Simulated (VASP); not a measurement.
# PtRh3 (a cell with a defect) in VASP: single point with r2SCAN

Aim: the single point of PtRh3 (a cell with a defect) with r2SCAN.

Program: VASP 6.6.1. These are calculated values, not measurements. Logs are shortened: lines on timing, memory, paths and dates and some standing lists are left out, and cuts for length are marked.

## 1. The structure

The cell holds a defect, 8 atoms: a = 7.531 Å, b = 3.825 Å, c = 3.757 Å, α = 90.35°, β = 85.48°, γ = 92.25°.

The cell was built by a generator and needn't be a form met in nature.

## 2. Single point, r2SCAN

Input file POSCAR:

```
PtRh3
1.0
    7.5239550000     -0.1487920000      0.2966340000
   -0.0743960000      3.8239620000     -0.0101270000
    0.1483170000     -0.0101270000      3.7539780000
Rh Pt
6 2
Direct
    0.0185220000      0.4928660000      0.4886790000
    0.2470740000      0.0168530000      0.5422040000
    0.7524390000      0.0072230000      0.4106260000
    0.2578080000      0.5498750000      0.9971060000
    0.7323810000      0.5114550000      0.0000980000
    0.5032940000      0.9420030000      0.9894020000
    0.5324430000      0.4923430000      0.5235590000
    0.0026370000      0.0106260000      0.9987490000
```

Input file INCAR.step1:

```
SYSTEM = PtRh3
ALGO     = Normal         ! electronic algorithm
EDIFF    = 1E-4           ! SCF threshold, eV
ENCUT    = 520            ! plane-wave cutoff, eV
GGA      = PE             ! functional
ISMEAR   = -5             ! smearing method
LASPH    = .TRUE.         ! aspherical terms in the spheres
LCHARG   = .FALSE.        ! write CHGCAR
LMAXMIX  = 4              ! l up to which the mixer works
LREAL    = .FALSE.        ! projectors in reciprocal space
LWAVE    = .TRUE.         ! write WAVECAR
NELM     = 100            ! most SCF steps
PREC     = Accurate       ! precision mode
SIGMA    = 0.0409         ! smearing width, eV
```

Input file INCAR.step2:

```
SYSTEM = PtRh3
ALGO     = Normal         ! electronic algorithm
EDIFF    = 1E-6           ! SCF threshold, eV
ENCUT    = 520            ! plane-wave cutoff, eV
ISIF     = 2              ! what is computed and relaxed
ISMEAR   = 1              ! smearing method
ISTART   = 1            
LASPH    = .TRUE.         ! aspherical terms in the spheres
LCHARG   = .FALSE.        ! write CHGCAR
LMAXMIX  = 4              ! l up to which the mixer works
LMIXTAU  = .TRUE.       
LORBIT   = 11             ! projections on sites
LREAL    = .FALSE.        ! projectors in reciprocal space
LWAVE    = .FALSE.        ! write WAVECAR
METAGGA  = R2SCAN         ! meta-GGA
NELM     = 100            ! most SCF steps
PREC     = Accurate       ! precision mode
SIGMA    = 0.0409         ! smearing width, eV
```

Input file KPOINTS:

```
Automatic mesh
0
Gamma
  3 5 5
  0 0.5 0.5
```

Potentials or basis: VASP PAW PBE potentials, release 64 (Rh_pv, Pt).

Launch:

```
$ cat potpaw_PBE.64/Rh_pv/POTCAR potpaw_PBE.64/Pt/POTCAR > POTCAR
$ cp INCAR.step1 INCAR
$ mpirun -np 1 vasp_std > vasp.out
$ cp INCAR.step2 INCAR
$ mpirun -np 1 vasp_std > vasp.out
```

OUTCAR:

```text
SYSTEM = PtRh3
   EDIFF = 1E-6
   ENCUT = 520
   ISIF = 2
   ISMEAR = 1
   ISTART = 1
   LASPH = .TRUE.
   LORBIT = 11
   LREAL = .FALSE.
   METAGGA = R2SCAN
   NELM = 100
   PREC = Accurate

 ion  position               nearest neighbor table
   1  0.019  0.493  0.489-   4 2.48   2 2.57   8 2.60   2 2.61   8 2.66   3 2.71   8 2.72   4 2.73
                             8 2.75   5 2.77   3 2.90   5 2.94
   2  0.247  0.017  0.542-   8 2.41   4 2.49   1 2.57   1 2.61   4 2.66   6 2.68   4 2.71   6 2.74
                             7 2.76   8 2.85   4 2.89   7 2.99
   3  0.752  0.007  0.411-   8 2.34   5 2.44   5 2.49   7 2.54   7 2.55   6 2.55   1 2.71   6 2.76
                             1 2.90   5 2.92   5 2.93   8 3.01
   4  0.258  0.550  0.997-   6 2.33   1 2.48   2 2.49   7 2.63   2 2.66   8 2.66   2 2.71   1 2.73
                             8 2.76   2 2.89   7 2.99   6 3.03
   5  0.732  0.511  0.000-   7 2.38   7 2.43   6 2.43   3 2.44   3 2.49   6 2.73   8 2.74   1 2.77
                             8 2.85   3 2.92   3 2.93   1 2.94
   6  0.503  0.942  0.989-   4 2.33   5 2.43   7 2.45   3 2.55   7 2.68   2 2.68   5 2.73   7 2.74
                             2 2.74   3 2.76   7 2.91   4 3.03
   7  0.532  0.492  0.524-   5 2.38   5 2.43   6 2.45   3 2.54   3 2.55   4 2.63   6 2.68   6 2.74
                             2 2.76   6 2.91   4 2.99   2 2.99
   8  0.003  0.011  0.999-   3 2.34   2 2.41   1 2.60   4 2.66   1 2.66   1 2.72   5 2.74   1 2.75
                             4 2.76   5 2.85   2 2.85   3 3.01

  LATTYP: Found a triclinic cell.
 ALAT       =     3.7569204561
 B/A-ratio  =     1.4226628965
 C/A-ratio  =     3.6286288508
 COS(alpha) =     0.0009815766
 COS(beta)  =     0.5981604657
 COS(gamma) =     0.6985359137

  Lattice vectors:

 A1 = (  -0.1483170000,   0.0101270000,  -3.7539780000)
 A2 = (  -0.0739210000,  -3.8138350000,  -3.7438510000)
 A3 = (  -7.9693810000,   7.8169700000,  -7.8248440000)

Analysis of symmetry for initial positions (statically):
=====================================================================
 Subroutine PRICEL returns:
 Original cell was already a primitive cell.

 Routine SETGRP: Setting up the symmetry group for a
 triclinic supercell.

 Subroutine GETGRP returns: Found  1 space group operations
 (whereof  1 operations were pure point group operations)
 out of a pool of  2 trial point group operations.

The static configuration has the point symmetry C_1 .

Analysis of symmetry for dynamics (positions and initial velocities):
=====================================================================
 Subroutine PRICEL returns:
 Original cell was already a primitive cell.

 Routine SETGRP: Setting up the symmetry group for a
 triclinic supercell.

 Subroutine GETGRP returns: Found  1 space group operations
 (whereof  1 operations were pure point group operations)
 out of a pool of  2 trial point group operations.

The dynamic configuration has the point symmetry C_1 .

 Subroutine INISYM returns: Found  1 space group operations
 (whereof  1 operations are pure point group operations),
 and found     1 'primitive' translations

----------------------------------------------------------------------------------------

                                     Primitive cell

  volume of cell :     107.7968

  direct lattice vectors                    reciprocal lattice vectors
     7.523955000 -0.148792000  0.296634000     0.133166938  0.002576876 -0.005254379
    -0.074396000  3.823962000 -0.010127000     0.005153752  0.261610472  0.000502118
     0.148317000 -0.010127000  3.753978000    -0.010508759  0.000502118  0.266800635

  length of vectors
     7.531270121  3.824699034  3.756920456     0.133295469  0.261661714  0.267007986

  position of ions in fractional coordinates (direct lattice)
     0.018522000  0.492866000  0.488679000
     0.247074000  0.016853000  0.542204000
     0.752439000  0.007223000  0.410626000
     0.257808000  0.549875000  0.997106000
     0.732381000  0.511455000  0.000098000
     0.503294000  0.942003000  0.989402000
     0.532443000  0.492343000  0.523559000
     0.002637000  0.010626000  0.998749000
[... 24 lines left out ...]
     0.001030750  0.052322094  0.000100424     0.000000000  0.200000000  0.000000000
    -0.002101752  0.000100424  0.053360127     0.000000000  0.000000000  0.200000000

  Length of vectors
     0.044431823  0.052332343  0.053401597

  Shift w.r.t. Gamma in fractional coordinates (k-lattice)
     0.000000000  0.500000000  0.500000000

 Subroutine IBZKPT returns following result:
 ===========================================

 Found     38 irreducible k-points:

 Following reciprocal coordinates:
            Coordinates               Weight
  0.000000  0.100000  0.100000      2.000000
  0.333333  0.100000  0.100000      2.000000
 -0.333333  0.100000  0.100000      2.000000
  0.000000  0.300000  0.100000      2.000000
  0.333333  0.300000  0.100000      2.000000
 -0.333333  0.300000  0.100000      2.000000
[... 16 lines left out ...]
  0.333333  0.500000  0.300000      2.000000
 -0.333333  0.500000  0.300000      2.000000
 [... further k-points ...]
   k-points           NKPTS =     38   k-points in BZ     NKDIM =     38   number of bands    NBANDS=     66
   number of dos      NEDOS =    301   number of ions     NIONS =      8
   total plane-waves  NPLWV =  43904
   dimension x,y,z NGX =    56 NGY =   28 NGZ =   28
   dimension x,y,z NGXF=   112 NGYF=   56 NGZF=   56
   ions per type =               6   2
   NGX,Y,Z   is equivalent  to a cutoff of  12.36, 12.17, 12.39 a.u.
   NGXF,Y,Z  is equivalent  to a cutoff of  24.72, 24.34, 24.78 a.u.
 SYSTEM =  PtRh3
   PREC   = accura    normal or accurate (medium, high low for compatibility)
   ISTART =      1    job   : 0-new  1-cont  2-samecut
   ICHARG =      0    charge: 1-file 2-atom 10-const
   ISPIN  =      1    spin polarized calculation?
   LNONCOLLINEAR =      F non collinear calculations
   LSORBIT =      F    spin-orbit coupling
   LASPH  =      T    aspherical Exc in radial PAW
   ENCUT  =  520.0 eV  38.22 Ry    6.18 a.u.  14.00  7.11  6.99*2*pi/ulx,y,z
   NELM   =    100;   NELMIN=  2; NELMDL=  0     # of ELM steps
   EDIFF  = 0.1E-05   stopping-criterion for ELM
   LREAL  =      F    real-space projection
   EDIFFG = 0.1E-04   stopping-criterion for IOM
   NSW    =      0    number of steps for IOM
   IBRION =     -1    ionic relax: 0-MD 1-quasi-New 2-CG
   NFREE  =      0    steps in history (QN), initial steepest desc. (CG)
   ISIF   =      2    stress and relaxation
   ISYM   =      2    0-nonsym 1-usesym 2-fastsym
   POTIM  = 0.5000    time-step for ionic-motion
   TEBEG  =    0.0;   TEEND  =   0.0 temperature during run
   PSTRESS=    0.0 pullay stress
   NELECT =     110.0000    total number of electrons
   NUPDOWN=      -1.0000    fix difference up-down
   EMIN   =  10.00;   EMAX   =-10.00  energy-range for DOS
   EFERMI =   0.00;   METHOD = LEGACY
   ISMEAR =     1;   SIGMA  =   0.04  broadening in eV -4-tet -1-fermi 0-gaus
   EFERMI_NEDOS =   21; number of points for ismear=-14 and -15
   IALGO  =     38    algorithm
   IMIX   =      4    mixing-type and parameters
     AMIX     =   0.40;   BMIX     =  1.00
     AMIX_MAG =   1.60;   BMIX_MAG =  1.00
  volume/ion in A,a.u.               =      13.47        90.93
  Fermi-wavevector in a.u.,A,eV,Ry     =   1.648177  3.114603 36.960047  2.716487
  Thomas-Fermi vector in A             =   2.737511
   LORBIT       =     11    0 simple, 1 ext, 2 COOP (PROOUT), +10 PAW based schemes
   METAGGA = R2SCAN    functional components
   LHFCALC =     F    Hartree Fock is set to
   AEXX    =    0.0000 exact exchange contribution
   IVDW    =     0    specifies the selected vdW correction
   LEPSILON=     F    determine dielectric tensor
   LRPA    =     F    only Hartree local field effects (RPA)
 non-spin polarized calculation
 Methfessel and Paxton  Order N= 1 SIGMA  =   0.04
  energy-cutoff  :      520.00
  volume of cell :      107.80
 maximum number of plane-waves:      2917
   NGX = 27   NGY = 15   NGZ = 13

 number of electron     110.0000000 magnetization

 Free energy of the ion-electron system (eV)
  ---------------------------------------------------
  ext. energy  EPLUGINS =         0.00000000
  ---------------------------------------------------
  free energy    TOTEN  =      -244.32366416 eV

  energy without entropy =     -244.32363428  energy(sigma->0) =     -244.32365420

 E-fermi :  12.5455     XC(G=0): -15.2956

 val. band max:       12.5454639841   @ k =  -0.3333   0.5000   0.3000
 cond. band min:      12.5482704439   @ k =   0.3333  -0.3000   0.1000
 fundamental gap:      0.0028064598
 Fermi energy:        12.5454774727

 k-point     1 :       0.0000    0.1000    0.1000
  band No.  band energies     occupation
      1     -36.4626      2.00000
      2     -36.3274      2.00000
      3     -36.1426      2.00000
      4     -36.0286      2.00000
      5     -35.9436      2.00000
      6     -35.9349      2.00000
[... 1645 lines left out ...]
     65      17.6252      0.00000
     66      17.9036      0.00000

 [... further k-points ...]

------------------------ aborting loop because EDIFF is reached ----------------------------------------

  FORCE on cell =-STRESS in cart. coord.  units (eV):
  Direction    XX          YY          ZZ          XY          YZ          ZX
  --------------------------------------------------------------------------------------
  -------------------------------------------------------------------------------------
  Total       26.6953369     18.3524748     25.7074192      3.0544029      1.3246341    -11.4315718
  in kB      396.7712652    272.7717837    382.0879020     45.3974156     19.6879608   -169.9067974
  external PRESSURE =     350.5436503 kB  Pullay stress =       0.0000000 kB

 VOLUME and BASIS-vectors are now :
 -----------------------------------------------------------------------------
  energy-cutoff  :      520.00
  volume of cell :      107.80
      direct lattice vectors                 reciprocal lattice vectors
     7.523955000 -0.148792000  0.296634000     0.133166938  0.002576876 -0.005254379
    -0.074396000  3.823962000 -0.010127000     0.005153752  0.261610472  0.000502118
     0.148317000 -0.010127000  3.753978000    -0.010508759  0.000502118  0.266800635

 POSITION                                       TOTAL-FORCE (eV/Angst)
 -----------------------------------------------------------------------------------
      0.17517      1.87700      1.83499        -1.586120      0.717227      0.820506
      1.93814      0.02219      2.10854         2.195164      0.541011     -2.705477
      5.72168     -0.08849      1.76461        -0.533195     -0.049768      4.705817
      2.04672      2.05424      3.81402        -1.009138     -2.950590      0.595224
      5.47237      1.84681      0.21244         4.662659     -1.185753     -2.423163
      3.86343      3.51728      3.85395         0.287673      4.473243      1.079983
      4.04710      1.79818      2.11838        -4.590805     -1.491470     -0.977102
      0.16718      0.03013      3.74996         0.573761     -0.053899     -1.095788
 -----------------------------------------------------------------------------------
    total drift:                               -0.000451      0.000796     -0.000097

  FREE ENERGIE OF THE ION-ELECTRON SYSTEM (eV)
  ---------------------------------------------------
  free  energy   TOTEN  =      -244.3236641555 eV

  energy  without entropy=     -244.3236342762  energy(sigma->0) =     -244.32365420

 total charge

# of ion       s       p       d       tot
------------------------------------------
    1        0.414   6.304   7.169  13.888
    2        0.429   6.309   7.201  13.939
    3        0.456   6.352   7.236  14.044
    4        0.440   6.327   7.193  13.960
    5        0.461   6.359   7.239  14.059
    6        0.452   6.349   7.221  14.021
    7        0.805   0.785   8.114   9.704
    8        0.774   0.737   8.093   9.605
--------------------------------------------------
tot          4.231  39.521  59.467 103.219
```

It took 8.7 min on 1 thread of Intel Xeon 6975P-C (Granite Rapids), shared host; peak memory 0.34 GiB.

Results:

* Free energy: -244.3237 eV
* Pressure: 35.1 GPa
* Largest force: 5.387 eV/Å
* Band gap on the k mesh: none (metal or under the smearing width)
* Valence electrons inside the program's atomic spheres: Rh 13.89, 13.94, 14.04, 13.96, 14.06, 14.02; Pt 9.70, 9.61

Forces on the atoms (eV/Å):
```
Rh  -1.586  0.717  0.821
Rh   2.195  0.541 -2.705
Rh  -0.533 -0.050  4.706
Rh  -1.009 -2.951  0.595
Rh   4.663 -1.186 -2.423
Rh   0.288  4.473  1.080
Pt  -4.591 -1.491 -0.977
Pt   0.574 -0.054 -1.096
```

Stress tensor (GPa, compression positive):
```
 39.68   4.54 -16.99
  4.54  27.28   1.97
-16.99   1.97  38.21
```

Levels at points of the mesh, in eV from the Fermi level:
```
           k point  band 51  band 52  band 53  band 54  band 55  band 56  band 57  band 58  band 59  band 60
(0.00, 0.50, 0.50)    -0.55    -0.31    -0.14     0.02     0.12     0.37     0.55     0.67     0.81     0.96
```

Caveat: the pressure on the cell as given is tens of GPa; the PAW data sets were made with another functional, which shifts forces and pressure a little; tetrahedron occupations give inexact forces and stress in metals.
